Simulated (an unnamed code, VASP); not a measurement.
## Al26RuN27 (Ru_Al): VASP beside the unnamed code

One calculation is typed for both programs; each brings its own data sets. How far apart do they land? Of the first pair: The structure shown is the start of the unnamed-code relaxation below; VASP solves that cell, so the two are compared at the walk's first step.

Method: plane waves, with VASP 6.6.1 beside it; r2SCAN, in the unnamed code.

## Step 1: The starting structure

The cell holds 54 atoms: 26 Al, 27 N and 1 Ru. Its edges and angles: a = 9.269 Å, b = 9.269 Å, c = 9.269 Å, α = 60.0°, β = 60.0°, γ = 60.0°. It derives from AlN (AlN (F-43m)). Nearest the centre at fractional (0.333, 0.667, 0.667): Ru54 at 0.05 Å, N41 at 1.85 Å, N44 at 1.88 Å, N43 at 1.89 Å, N35 at 1.94 Å, Al17 at 3.04 Å, Al12 at 3.04 Å, Al16 at 3.05 Å. The cell carries charge −1.

Structure file:

```xyz
54
Lattice="0.0000 6.5542 6.5542 6.5542 0.0000 6.5542 6.5542 6.5542 0.0000" Properties=species:S:1:pos:R:3 pbc="T T T"
Al    6.5526    0.0377    6.5870
Al    8.7187    8.7198   13.0668
Al    4.3943   10.8807    6.5602
Al    2.1455    0.0281    2.1714
Al    4.3291    2.1567    2.1756
Al    6.5157   10.9161    8.7078
Al   10.9357   13.0607   10.9147
Al    6.5296    2.1813    4.4129
Al    8.7697   10.9248   10.8843
Al    6.5341    8.6964    2.1679
Al    8.6990    4.3404    8.7311
Al   10.9007    6.5374    8.6978
Al    8.7278    8.7478    4.4174
Al    4.3942    4.3309    4.3895
Al    6.5462    6.5717    4.4156
Al   10.8751    8.7273    6.5508
Al    6.5953    4.3975    6.5494
Al    6.5528   10.8885    4.4050
Al    8.7218    6.5678   10.8787
Al    4.4134    8.7568    4.3854
Al    2.1580    4.3910    6.5178
Al    4.3626    6.5979    6.5775
Al    6.5487    8.7767    6.5219
Al    4.4157    4.3830    8.7257
Al    6.5151    6.5699    8.7658
Al    8.7002    8.7385    8.7073
N     1.0959    1.1278    1.0573
N     3.2392    3.2489    1.1088
N     5.4848    5.4730    1.0494
N     3.2350    1.0834    3.2517
N     5.4671    3.2564    3.3223
N     7.6548    5.4160    3.2588
N     5.4918    1.0635    5.4342
N     7.6959    3.2842    5.4584
N     9.8371    5.4198    5.4354
N     1.1278    3.2490    3.2558
N     3.3233    5.4770    3.2655
N     5.4206    7.6220    3.2911
N     3.2919    3.2298    5.4682
N     5.4165    5.4459    5.4481
N     7.6729    7.6440    5.5042
N     5.4992    3.3002    7.6704
N     7.6099    5.4712    7.6138
N     9.8015    7.6232    7.6792
N     1.1000    5.5004    5.4926
N     3.3047    7.6359    5.5022
N     5.4996    9.8554    5.4840
N     3.3114    5.4952    7.6322
N     5.4689    7.6105    7.6126
N     7.6468    9.8332    7.6965
N     5.4465    5.4163    9.8173
N     7.6630    7.6581    9.8771
N     9.8410    9.8692    9.8624
Ru    8.7220    6.5807    6.5931
```

## Step 2: unnamed code: relaxation, r2SCAN

The unnamed code runs on its PAW soft_1 files.

The two programs are compared at the cell with which this relaxation starts, whose forces are those of its first step.

input.yaml

```yaml
crystal:
  lattice:
    - [0.0, 6.55418986, 6.55418986]
    - [6.55418986, 0.0, 6.55418986]
    - [6.55418986, 6.55418986, 0.0]
  atoms:
    - { symbol: Al, position: [0.0, 0.0, 0.0] }
    - { symbol: "N", position: [0.08333333, 0.08333333, 0.08333333] }
    - { symbol: Al, position: [0.0, 0.0, 0.33333333] }
    - { symbol: "N", position: [0.08333333, 0.08333333, 0.41666667] }
    - { symbol: Al, position: [0.0, 0.0, 0.66666667] }
    - { symbol: "N", position: [0.08333333, 0.08333333, 0.75] }
    - { symbol: Al, position: [0.0, 0.33333333, 0.0] }
    - { symbol: "N", position: [0.08333333, 0.41666667, 0.08333333] }
    - { symbol: Al, position: [0.0, 0.33333333, 0.33333333] }
    - { symbol: "N", position: [0.08333333, 0.41666667, 0.41666667] }
    - { symbol: Al, position: [0.0, 0.33333333, 0.66666667] }
    - { symbol: "N", position: [0.08333333, 0.41666667, 0.75] }
    - { symbol: Al, position: [0.0, 0.66666667, 0.0] }
    - { symbol: "N", position: [0.08333333, 0.75, 0.08333333] }
    - { symbol: Al, position: [0.0, 0.66666667, 0.33333333] }
    - { symbol: "N", position: [0.08333333, 0.75, 0.41666667] }
    - { symbol: Al, position: [0.0, 0.66666667, 0.66666667] }
    - { symbol: "N", position: [0.08333333, 0.75, 0.75] }
    - { symbol: Al, position: [0.33333333, 0.0, 0.0] }
    - { symbol: "N", position: [0.41666667, 0.08333333, 0.08333333] }
    - { symbol: Al, position: [0.33333333, 0.0, 0.33333333] }
    - { symbol: "N", position: [0.41666667, 0.08333333, 0.41666667] }
    - { symbol: Al, position: [0.33333333, 0.0, 0.66666667] }
    - { symbol: "N", position: [0.41666667, 0.08333333, 0.75] }
    - { symbol: Al, position: [0.33333333, 0.33333333, 0.0] }
    - { symbol: "N", position: [0.41666667, 0.41666667, 0.08333333] }
    - { symbol: Al, position: [0.33333333, 0.33333333, 0.33333333] }
    - { symbol: "N", position: [0.41666667, 0.41666667, 0.41666667] }
    - { symbol: Al, position: [0.33333333, 0.33333333, 0.66666667] }
    - { symbol: "N", position: [0.41666667, 0.41666667, 0.75] }
    - { symbol: Al, position: [0.33333333, 0.66666667, 0.0] }
    - { symbol: "N", position: [0.41666667, 0.75, 0.08333333] }
    - { symbol: Al, position: [0.33333333, 0.66666667, 0.33333333] }
    - { symbol: "N", position: [0.41666667, 0.75, 0.41666667] }
    - { symbol: Ru, position: [0.33333333, 0.66666667, 0.66666667], spin: 4.0 }
    - { symbol: "N", position: [0.41666667, 0.75, 0.75] }
    - { symbol: Al, position: [0.66666667, 0.0, 0.0] }
    - { symbol: "N", position: [0.75, 0.08333333, 0.08333333] }
    - { symbol: Al, position: [0.66666667, 0.0, 0.33333333] }
    - { symbol: "N", position: [0.75, 0.08333333, 0.41666667] }
    - { symbol: Al, position: [0.66666667, 0.0, 0.66666667] }
    - { symbol: "N", position: [0.75, 0.08333333, 0.75] }
    - { symbol: Al, position: [0.66666667, 0.33333333, 0.0] }
    - { symbol: "N", position: [0.75, 0.41666667, 0.08333333] }
    - { symbol: Al, position: [0.66666667, 0.33333333, 0.33333333] }
    - { symbol: "N", position: [0.75, 0.41666667, 0.41666667] }
    - { symbol: Al, position: [0.66666667, 0.33333333, 0.66666667] }
    - { symbol: "N", position: [0.75, 0.41666667, 0.75] }
    - { symbol: Al, position: [0.66666667, 0.66666667, 0.0] }
    - { symbol: "N", position: [0.75, 0.75, 0.08333333] }
    - { symbol: Al, position: [0.66666667, 0.66666667, 0.33333333] }
    - { symbol: "N", position: [0.75, 0.75, 0.41666667] }
    - { symbol: Al, position: [0.66666667, 0.66666667, 0.66666667] }
    - { symbol: "N", position: [0.75, 0.75, 0.75] }
  host:
    repeats: [3, 3, 3]
    atoms:
      - { symbol: Al, position: [0.0, 0.0, 0.0] }
      - { symbol: "N", position: [0.25, 0.25, 0.25] }
total_charge: -1
basis:
  ecutwfc: 500
  xc_grid: 2
hamiltonian:
  xc: r2scan
  pseudopotentials: { kind: paw, paw: { folder: soft_1 } }
kpoints:
  mp_grid: { grid: [1, 1, 1], shift: [0.25, 0.25, 0.25] }
magnetization:
  spin_polarized: true
  initial_magnetization: 4
  spin_locking: { lock_magnetization: hard }
scf:
  occupations: { method: fixed }
  max_iter: 100
output:
  forces: true
  charged_corrections:
    epsilon: 4.64
    static_epsilon: 8.51
    defect_position: [0.333333, 0.666667, 0.666667]
relax:
  f_tol: 0.02
  max_steps: 80
  random_displacement: { amplitude: 0.05, seed: 7761 }
checkpoint:
  write: "../qm1_M4.relax.run"
  compress: false
  write_wavefunctions: true
  write_every: 100000
```

Started as:

```sh
> dft run input.yaml --threads 4 --pin off --max-ram 7536MiB --backend cpu --events-out ev --progress --plain --runs-dir out
```

Numbers of over 12 decimals in the logs are rounded to 6 here.

The program printed:

```text
Warning: This run holds its total moment fixed (magnetization.spin_locking.lock_magnetization: hard) and mixes its density by anderson or broyden (scf.mixing.algorithm, typed or taken by auto). Slabs with a fixed moment have converged under broyden above another state at the same moment, at the default mixing steps and at smaller ones, and under scf.lower_state_search: standard, light or off a state that such a mixer [...]
Engine: dft, aarch64-unknown-linux-gnu
Pseudopotentials: kind: paw
Pseudopotential: Al, paw, valence charge 3, recommended cutoff 500 eV (meta_gga), soft_1/Al.paw
Pseudopotential: N, paw, valence charge 5, recommended cutoff 500 eV (meta_gga), soft_1/N.paw
Pseudopotential: Ru, paw, valence charge 16, recommended cutoff 500 eV (meta_gga), soft_1/Ru.paw
Functional definition: r2SCAN
  parameter k0 = 0.174
  parameter k1 = 0.065
  parameter a1 = 4.9479
  exchange = r2scan_x(k0 = k0, k1 = k1, a1 = a1)
  correlation = r2scan_c
Crystal: 54 atoms, lattice volume = 563.102 Å³
Basis set: ecut = 500 eV, 14331 PW (Γ), exchange–correlation on 144×144×144 points (8 copies of the dense FFT grid, shifted against one another)
Bands: 171, of which v1, the nominal top of the filled ones, is band 115 counted from 1 (114 counted from 0)
Symmetry: 1 space group operations
k-points: 1
Non-local potential: Al, projectors of the file, l = 0: 2, l = 1: 2, l = 2: 1
Non-local potential: N, projectors of the file, l = 0: 2, l = 1: 2, l = 2: 1
Non-local potential: Ru, projectors of the file, l = 0: 3, l = 1: 2, l = 2: 2, l = 3: 1
PAW form: soft (Blöchl's): semilocal exchange-correlation on the pseudo side does not see the compensation charge
PAW frozen core: Al, regenerated for the run's functional (the file was generated under x = pbe(κ = 0.804, μ = 0.219515), c = pbe(β = 0.066725))
PAW frozen core: N, regenerated for the run's functional (the file was generated under x = pbe(κ = 0.804, μ = 0.219515), c = pbe(β = 0.066725))
PAW frozen core: Ru, regenerated for the run's functional (the file was generated under x = pbe(κ = 0.804, μ = 0.219515), c = pbe(β = 0.066725))
PAW one-centre angular grid: Al, 302 points (default); XC on 160 Gauss nodes
PAW one-centre angular grid: N, 302 points (default); XC on 160 Gauss nodes
PAW one-centre angular grid: Ru, 590 points (default); XC on 160 Gauss nodes
Initial density: superposition of atomic densities (chi_scale 0.1, normalization cell, long waves kept (reshape's long-wave potential 0.03 eV rms))
Starting moments: Σ|m| = 4 μB on 1 of 54 sites
Initial wavefunctions: pseudopotential atomic-orbital guess
Functional: x = r2scan, c = r2scan; τ floored in thin density (d = 2e-4 eV/Å³)
SCF iter   1: F=—  HF=-30421.558051 eV  |F-HF|=—  |Δ(HF+E_count)|=         —  Δρ=7.22e-2 (↑7.22e-2 ↓6.75e-2)  dr2=1.35e2  dr2_τ=3.82e0  dr2_m=1.30e0  M=4.000 μB ∫|m|=4.845 μB  β_m=1.20  ethr=3.10e-3  ⟨swp⟩=5.0  Hψ=1101  notcnv=0  defer=101
preconditioner: auto → Resta (q_TF=auto, 2.350 Å⁻¹)  ε∞=3.4  [insulator: Δε(μ)=0.290 eV  Ē_g=14.983 eV  n_scr=136 (ndim 8)  ℏωp=23.3 eV  f_vac=0.000  ε∞_Penn≈3.4]
spin=Collinear: Resta preconditioning applied to the charge; magnetization (m = ρ↑ − ρ↓) channel mixes plain (no charge-response kernel on spin).
SCF iter   2: F=—  HF=-30398.066317 eV  |F-HF|=—  |Δ(HF+E_count)|=    2.35e1  Δρ=3.62e-2 (↑3.52e-2 ↓3.62e-2)  dr2=3.34e1  dr2_τ=4.86e-1  dr2_m=3.04e-1  M=4.000 μB ∫|m|=4.145 μB  β_m=1.20  ethr=3.10e-3  ⟨swp⟩=3.5  Hψ=606  notcnv=0  defer=104  κ⁻¹=1.0e0(r=1)
SCF iter   3: F=—  HF=-30394.612081 eV  |F-HF|=—  |Δ(HF+E_count)|=    3.45e0  Δρ=2.03e-2 (↑2.03e-2 ↓1.98e-2)  dr2=7.53e0  dr2_τ=8.10e-2  dr2_m=3.86e-2  M=4.000 μB ∫|m|=4.071 μB  β_m=1.20  ethr=3.10e-3  ⟨swp⟩=2.5  Hψ=602  notcnv=0  defer=105  κ⁻¹=1.4e-1(r=2)
SCF iter   4: F=—  HF=-30395.357662 eV  |F-HF|=—  |Δ(HF+E_count)|=   7.46e-1  Δρ=1.29e-2 (↑1.29e-2 ↓1.24e-2)  dr2=1.86e0  dr2_τ=2.67e-2  dr2_m=5.36e-3  M=4.000 μB ∫|m|=4.074 μB  β_m=1.20  ethr=3.10e-3  ⟨swp⟩=3.0  Hψ=591  notcnv=0  defer=106  κ⁻¹=9.4e-3(r=3)
SCF iter   5: F=—  HF=-30395.569542 eV  |F-HF|=—  |Δ(HF+E_count)|=   2.12e-1  Δρ=6.42e-3 (↑6.27e-3 ↓6.42e-3)  dr2=4.43e-1  dr2_τ=9.20e-3  dr2_m=4.41e-3  M=4.000 μB ∫|m|=4.068 μB  β_m=1.20  ethr=8.07e-4  ⟨swp⟩=2.5  Hψ=249  notcnv=0  defer=108  κ⁻¹=4.3e-3(r=4)
[...]
atom  50  N      0.00152552     0.00076126    -0.00020069
  atom  51  Al    -0.00299891     0.00172369     0.00410713
  atom  52  N     -0.00177841    -0.00056165    -0.00087524
  atom  53  Al     0.00083869    -0.00013655     0.00053294
  atom  54  N     -0.00136409    -0.00094682    -0.00123011
  max |Σ_I F_I| component: 1.01e-2 eV/Å
--- Charged-cell corrections in eV (Makov–Payne, q = -1.000 e, ε = 8.510) ---
  F (periodic)     = -30399.291064  (uncorrected; the corrections below are reported, never added to it)
  E_corr1          = +0.295917  (monopole, q²α_M/2εL)
  F Makov-Payne    = -30398.995148  (F + E_corr1; no measured alignment; for a localised charge, not one spread in a band: unchecked)
  no potential alignment in this run, which stands beside a crystal: run the host's input off dft write-host-input, and read the two finished runs by dft place-levels (neither reads a slab, a wire or a sheet, whose cell leaves a vacuum)
--- Band table (eV) ---
  k-point 0 ↑: bands = [... 111 lower, 6.8988, 7.7739, 8.4282, 9.2490, 9.2808, 9.4187, 12.1253, 12.2659, ... 52 higher]
  k-point 0 ↓: bands = [... 111 lower, 6.9747, 9.4821, 10.2824, 10.9069, 11.0829, 11.2011, 12.2668, 12.3692, ... 52 higher]
--- Relaxed structure (15 steps of the walk, 11 accepted, 0 SCFs on fresh bases) ---
  F+E_penalty+E_count = -30399.29106428 eV   max|allowed force component| = 1.744e-2 eV/Å
  atoms:
    - { symbol: Al, position: [1.649623239093742e-5, -0.000114668, -0.00072691] }
    - { symbol: N, position: [0.083367, 0.083541, 0.082953] }
    - { symbol: Al, position: [0.000448777, -0.000623668, 0.332919] }
    - { symbol: N, position: [0.082838, 0.084108, 0.415860] }
    - { symbol: Al, position: [-0.00138154, 0.00147321, 0.665669] }
    - { symbol: N, position: [0.083094, 0.083773, 0.750016] }
    - { symbol: Al, position: [0.00044571, 0.333506, -0.00121381] }
    - { symbol: N, position: [0.082857, 0.416463, 0.083458] }
    - { symbol: Al, position: [0.000325737, 0.332784, 0.332138] }
    - { symbol: N, position: [0.084109, 0.416371, 0.415739] }
    - { symbol: Al, position: [0.00059824, 0.332470, 0.665863] }
    - { symbol: N, position: [0.083661, 0.415995, 0.748996] }
    - { symbol: Al, position: [-0.00134493, 0.666301, 0.000803471] }
    - { symbol: N, position: [0.083079, 0.750643, 0.083157] }
    - { symbol: Al, position: [0.000582301, 0.666487, 0.331850] }
    - { symbol: N, position: [0.083638, 0.749593, 0.415395] }
    - { symbol: Al, position: [-0.00271777, 0.665619, 0.665009] }
    - { symbol: N, position: [0.051484, 0.758964, 0.758220] }
    - { symbol: Al, position: [0.334285, -3.457609435517095e-5, -0.000598801] }
    - { symbol: N, position: [0.415728, 0.084652, 0.084063] }
    - { symbol: Al, position: [0.333529, -0.00156814, 0.334067] }
    - { symbol: N, position: [0.417425, 0.084220, 0.415841] }
    - { symbol: Al, position: [0.333659, 0.00099534, 0.665815] }
    - { symbol: N, position: [0.416160, 0.084113, 0.749493] }
    - { symbol: Al, position: [0.333560, 0.334650, -0.00218968] }
    - { symbol: N, position: [0.417428, 0.416442, 0.083598] }
    - { symbol: Al, position: [0.334305, 0.332833, 0.332201] }
    - { symbol: N, position: [0.417220, 0.416074, 0.415489] }
    - { symbol: Al, position: [0.334726, 0.333025, 0.665457] }
    - { symbol: N, position: [0.425337, 0.394012, 0.755635] }
    - { symbol: Al, position: [0.333653, 0.666423, 0.000353641] }
    - { symbol: N, position: [0.416156, 0.750067, 0.083548] }
    - { symbol: Al, position: [0.334708, 0.666056, 0.332493] }
    - { symbol: N, position: [0.425215, 0.756289, 0.393535] }
    - { symbol: Ru, position: [0.319847, 0.679209, 0.678647] }
    - { symbol: N, position: [0.430410, 0.758571, 0.757904] }
    - { symbol: Al, position: [0.665496, 2.562875517797547e-5, -0.000553742] }
    - { symbol: N, position: [0.750254, 0.083560, 0.082960] }
    - { symbol: Al, position: [0.666633, -0.000636793, 0.332886] }
    - { symbol: N, position: [0.750423, 0.083127, 0.416278] }
    - { symbol: Al, position: [0.665943, -0.000235423, 0.667253] }
    - { symbol: N, position: [0.749976, 0.084381, 0.749482] }
    - { symbol: Al, position: [0.666629, 0.333480, -0.00122929] }
    - { symbol: N, position: [0.750419, 0.416848, 0.082546] }
    - { symbol: Al, position: [0.666570, 0.333433, 0.332851] }
    - { symbol: N, position: [0.751637, 0.415971, 0.415383] }
    - { symbol: Al, position: [0.666356, 0.333249, 0.665299] }
    - { symbol: N, position: [0.751758, 0.415871, 0.748955] }
    - { symbol: Al, position: [0.665933, 0.667833, -0.000802804] }
    - { symbol: N, position: [0.749972, 0.750045, 0.083798] }
    - { symbol: Al, position: [0.666281, 0.665889, 0.332727] }
    - { symbol: N, position: [0.751736, 0.749573, 0.415273] }
    - { symbol: Al, position: [0.670542, 0.665626, 0.665039] }
    - { symbol: N, position: [0.750106, 0.749768, 0.749197] }
```

Elapsed: 7.5 min, on 4 threads of Arm Neoverse V1, shared host; peak memory 1.9 GiB.

In the SCF lines HF is the Harris–Foulkes energy and dr2 the Hartree energy of the density residual, in eV; the loop may stop once dr2 is under the threshold and the program's other checks hold. Hψ counts applications of the Hamiltonian.

(Part 1 of 2 ends here.)

[Lines on the potential files, build, host, timing and source positions are cut from VASP's logs without a mark.]

[Logs are printed without paths, hosts, clocks, repeated set-up lines and the standing remarks that a program may print on its own settings, such as how far it seeks lower states.]

[Hosts, paths, dates, database ids (printed as entryN), source tags and the programs' standing remarks are cut or masked in the printed files.]

[VASP runs that did not converge can be left out without a line of their own.]
